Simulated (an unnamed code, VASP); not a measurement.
# C ((9,9) graphene nanotube bundle) in two plane-wave programs, part 2 of 2

One calculation is typed for both programs; each brings its own data sets. How far apart do they land? Of the first pair: The structure shown is the start of the unnamed-code relaxation below; VASP solves that cell, so the two are compared at the walk's first step.

VASP 6.6.1 and the unnamed code.

So far. Step 3 (VASP: single point, PBE with D4, start cell, pair 1): The run ends at a pressure of 22.68 GPa, with forces up to 0.50 eV/Å. Step 6 (VASP: single point, PBE with D4, relaxed atoms in a …): The run ends at a pressure of 12.55 GPa, with forces up to 0.018 eV/Å.

## 8. The unnamed code: relaxation, PBE with D4

Level of this step: the unnamed code beside VASP: Kohn-Sham DFT, plane waves, PBE with D4 (unnamed code).

The two programs are compared at the cell with which this relaxation starts, whose forces are those of its first step.

The structure compared here is the start of the unnamed-code relaxation; VASP solves that cell, so the two are compared at the walk's first step.

input.yaml reads:

```yaml
crystal:
  lattice:
    - [15.64611, -0.00292, -0.00509]
    - [-7.82558, 13.55277, 0.00634]
    - [-0.00243, 0.00209, 7.51361]
  atoms:
    - { symbol: C, position: [0.42286, 0.05254, 0.16696] }
    - { symbol: C, position: [0.44173, 0.10536, 0.00023] }
    - { symbol: C, position: [0.4618, 0.20675, 8.0e-05] }
    - { symbol: C, position: [0.46195, 0.25323, 0.16666] }
    - { symbol: C, position: [0.44237, 0.33487, 0.16649] }
    - { symbol: C, position: [0.42378, 0.36906, 0.99973] }
    - { symbol: C, position: [0.37029, 0.42298, 0.3329] }
    - { symbol: C, position: [0.33634, 0.44186, 0.16615] }
    - { symbol: C, position: [0.25504, 0.46197, 0.166] }
    - { symbol: C, position: [0.20869, 0.46211, 0.99927] }
    - { symbol: C, position: [0.10745, 0.44253, 0.99916] }
    - { symbol: C, position: [0.05465, 0.42394, 0.16578] }
    - { symbol: C, position: [0.94721, 0.37044, 0.16572] }
    - { symbol: C, position: [0.89437, 0.33648, 0.33238] }
    - { symbol: C, position: [0.79293, 0.25515, 0.33236] }
    - { symbol: C, position: [0.74645, 0.2088, 0.16571] }
    - { symbol: C, position: [0.66481, 0.10754, 0.16577] }
    - { symbol: C, position: [0.63063, 0.05475, 0.99916] }
    - { symbol: C, position: [0.57674, 0.94734, 0.99926] }
    - { symbol: C, position: [0.55788, 0.89451, 0.16599] }
    - { symbol: C, position: [0.53779, 0.79311, 0.16615] }
    - { symbol: C, position: [0.53764, 0.74663, 0.99957] }
    - { symbol: C, position: [0.55722, 0.66499, 0.99974] }
    - { symbol: C, position: [0.57581, 0.63081, 0.16651] }
    - { symbol: C, position: [0.62929, 0.57689, 0.16668] }
    - { symbol: C, position: [0.66323, 0.55799, 0.0001] }
    - { symbol: C, position: [0.74452, 0.53786, 0.00024] }
    - { symbol: C, position: [0.79087, 0.53773, 0.16697] }
    - { symbol: C, position: [0.89212, 0.5573, 0.16708] }
    - { symbol: C, position: [0.94492, 0.57593, 0.00045] }
[... 72 atom lines left out ...]
    - { symbol: C, position: [0.05236, 0.62945, 0.66718] }
    - { symbol: C, position: [0.10521, 0.6634, 0.83386] }
    - { symbol: C, position: [0.20664, 0.74473, 0.83385] }
    - { symbol: C, position: [0.25312, 0.79109, 0.0005] }
    - { symbol: C, position: [0.33478, 0.89234, 0.00045] }
    - { symbol: C, position: [0.36895, 0.94512, 0.83373] }
kpoints:
  mp_grid: { grid: [1, 1, 2] }
hamiltonian:
  xc: pbe
  dispersion: d4
scf:
  occupations: { method: gaussian, width: 0.025 }
output:
  forces: true
  eigenvalues: true
  stress: true
relax:
  f_tol: 0.05
  max_steps: 70
```

Command:

```console
$ dft run input.yaml --threads 4 --pin off --max-ram 8192MiB --backend cpu --events-out ev --progress --plain --runs-dir out
```

Numbers of over 12 decimals in the logs are rounded to 6 here.

What it wrote:

```text
[...]
Crystal: 108 atoms, lattice volume = 1593.075 Å³
Basis set: ecut = 420 eV, 31123 PW (Γ), exchange–correlation on 216×216×108 points (8 copies of the dense FFT grid, shifted against one another)
Bands: 324, of which v1, the nominal top of the filled ones, is band 216 counted from 1 (215 counted from 0)
Symmetry: 1 space group operations
[...]
k-points: 2
[...]
- { symbol: C, position: [0.451535, 0.210676, 0.166703] }
    - { symbol: C, position: [0.443368, 0.297219, 0.166550] }
    - { symbol: C, position: [0.430248, 0.334721, 0.999804] }
    - { symbol: C, position: [0.386676, 0.395590, 0.332979] }
    - { symbol: C, position: [0.357007, 0.418300, 0.166235] }
    - { symbol: C, position: [0.283557, 0.446475, 0.166092] }
[...]
- { symbol: C, position: [0.162634, 0.716246, 0.833797] }
    - { symbol: C, position: [0.210520, 0.758979, 0.000457454] }
    - { symbol: C, position: [0.297091, 0.853717, 0.000416065] }
    - { symbol: C, position: [0.334605, 0.904350, 0.833716] }
```

Wall time 8.2 min (4 threads of Arm Neoverse V1, shared host); peak memory 4.9 GiB.

## 9. VASP: single point, PBE with D4, start cell, pair 3

The same cell, functional, mesh and smearing now go to VASP, with its own data sets.

INCAR reads:

```
SYSTEM = C
PREC = Accurate
ENCUT = 520
EDIFF = 1E-06
NELM = 120
ISMEAR = 0
SIGMA = 0.025
LREAL = Auto
ALGO = Normal
GGA = PE
IVDW = 13
NBANDS = 296
LORBIT = 11
LWAVE = .FALSE.
LCHARG = .FALSE.
ISIF = 2
LASPH = .TRUE.
GGA_COMPAT = .FALSE.
EFERMI = MIDGAP
KPAR = 2
```

POSCAR reads:

```
C
1.0
   15.6461100000     -0.0029200000     -0.0050900000
   -7.8255800000     13.5527700000      0.0063400000
   -0.0024300000      0.0020900000      7.5136100000
C
108
Direct
    0.4228579422      0.0525370439      0.1669569305
    0.4417284115      0.1053579980      0.0002232076
    0.4618078776      0.2067561326      0.0000802679
    0.4619534215      0.2532326536      0.1666632304
    0.4423663520      0.3348673685      0.1664834772
    0.4237806415      0.3690545421      0.9997352233
    0.3702858398      0.4229778957      0.3329025251
    0.3363408453      0.4418559094      0.1661572278
    0.2550381513      0.4619646834      0.1660008910
    0.2086908334      0.4621060923      0.9992625583
    0.1074473489      0.4425335557      0.9991616872
    0.0546477564      0.4239317699      0.1657730123
    0.9472092808      0.3704425609      0.1657218509
    0.8943697258      0.3364763736      0.3323722882
    0.7929310890      0.2551550270      0.3323588798
    0.7464477951      0.2088013475      0.1657044952
    0.6648072559      0.1075449118      0.1657656840
    0.6306365178      0.0547550967      0.9991512459
    0.5767360872      0.9473408231      0.9992577176
    0.5578803410      0.8945122476      0.1659919005
    0.5377944843      0.7931141088      0.1661525814
    0.5376451120      0.7466329126      0.9995780494
    0.5572211961      0.6649932804      0.9997311809
    0.5758178919      0.6308110242      0.1665060565
    0.6292834346      0.5768802857      0.1666720744
    0.6632346302      0.5579946474      0.0000933654
    0.7445287114      0.5378686562      0.0002408381
    0.7908712991      0.5377250341      0.1669698531
    0.8921188059      0.5573098665      0.1670884622
    0.9449122317      0.5759261662      0.0004509459
[... 72 atom lines left out ...]
    0.0523581794      0.6294473486      0.6671820612
    0.1052042288      0.6634039452      0.8338645261
    0.2066359009      0.7447326729      0.8338513052
    0.2531196630      0.7910885660      0.0005061319
    0.3347799492      0.8923376268      0.0004493991
    0.3689553806      0.9451227704      0.8337256309
```

KPOINTS reads:

```
Automatic mesh
0
Gamma
1 1 2
0 0 0
```

The projector-augmented-wave data sets are C (PBE family, release 64).

Command:

```console
$ mpirun -np 8 vasp_std
```

What it wrote:

```text
[... set-up lines as in an earlier step ...]
 entering main loop
       N       E                     dE             d eps       ncg     rms          rms(c)
DAV:   1     0.256908548801E+04    0.25691E+04   -0.20136E+05  1200   0.128E+03
DAV:   2    -0.713920838072E+03   -0.32830E+04   -0.31304E+04  1568   0.298E+02
DAV:   3    -0.103372349281E+04   -0.31980E+03   -0.31583E+03  1400   0.914E+01
DAV:   4    -0.104341150980E+04   -0.96880E+01   -0.96427E+01  1544   0.177E+01
[...]
DAV:  18    -0.987523456998E+03   -0.63928E-04   -0.24360E-06   992   0.202E-03    0.114E-03
DAV:  19    -0.987523460612E+03   -0.36142E-05   -0.15299E-07   824   0.749E-04    0.759E-04
DAV:  20    -0.987523461131E+03   -0.51862E-06   -0.45021E-08   808   0.406E-04
   1 F= -.10016674E+04 E0= -.10016674E+04  d E =-.149352E-08
```

Hardware: 8 MPI ranks of AMD EPYC 9R45 (Zen 5), shared host.

Parts of OUTCAR (step 9):

```text
  FREE ENERGIE OF THE ION-ELECTRON SYSTEM (eV)
  ---------------------------------------------------
  free  energy   TOTEN  =     -1001.6673739656 eV

  energy  without entropy=    -1001.6673739641  energy(sigma->0) =    -1001.66737396
```

The run ends at a pressure of -8.95 GPa, with forces up to 0.21 eV/Å.

## 10. Comparison

Forces on 8 of the 108 atoms, those with the largest forces and the largest differences (eV/Å; atoms numbered as in POSCAR):

| atom | unnamed code x, y, z | VASP x, y, z |
| --- | --- | --- |
| C27 | 0.048, 0.217, -0.001 | 0.048, 0.204, -0.005 |
| C51 | 0.163, -0.150, 0.000 | 0.154, -0.146, 0.002 |
| C64 | -0.050, 0.217, 0.002 | -0.042, 0.208, 0.003 |
| C69 | -0.160, 0.153, 0.001 | -0.153, 0.146, -0.001 |
| C81 | -0.049, -0.216, 0.001 | -0.056, -0.204, 0.001 |
| C94 | 0.159, 0.155, -0.001 | 0.160, 0.142, -0.003 |
| C97 | 0.114, 0.153, 0.000 | 0.101, 0.145, 0.000 |
| C105 | -0.163, 0.150, 0.001 | -0.153, 0.146, -0.001 |

The forces differ by 5.2 meV/Å r.m.s., which is 4.6 % of the r.m.s. force of 0.112 eV/Å (both taken over all components). Where the cell holds vacuum, a pressure given here is an average over it and none of the material.

## 11. What came out

| Item | Value |
| --- | --- |
| r.m.s. force difference (single point, PBE with D4, start cell, pair 1) | 2.0 % of the r.m.s. force |
| difference in gap on the k mesh (single point, PBE with D4, relaxed atoms in a fixed cell, pair 2) | -6.0e-5 eV |
| r.m.s. force difference (single point, PBE with D4, start cell, pair 3) | 5.2 meV/Å |

The r.m.s. force difference is 2.0 % of the r.m.s. force (single point, PBE with D4, start cell, pair 1), within the 3 % picked in this series as the mark of a large difference. 1 further pair of this series is not shown here. Such differences can come from data sets, numerical settings and the points named under the comparisons, not from the functional's error against experiment.

[Lines on the potential files, build, host, timing and source positions are cut from VASP's logs without a mark.]

[Logs are printed without paths, hosts, clocks, repeated set-up lines and the standing remarks that a program may print on its own settings, such as how far it seeks lower states.]

[Hosts, paths, dates, database ids (printed as entryN), source tags and the programs' standing remarks are cut or masked in the printed files.]

[VASP runs that did not converge can be left out without a line of their own.]
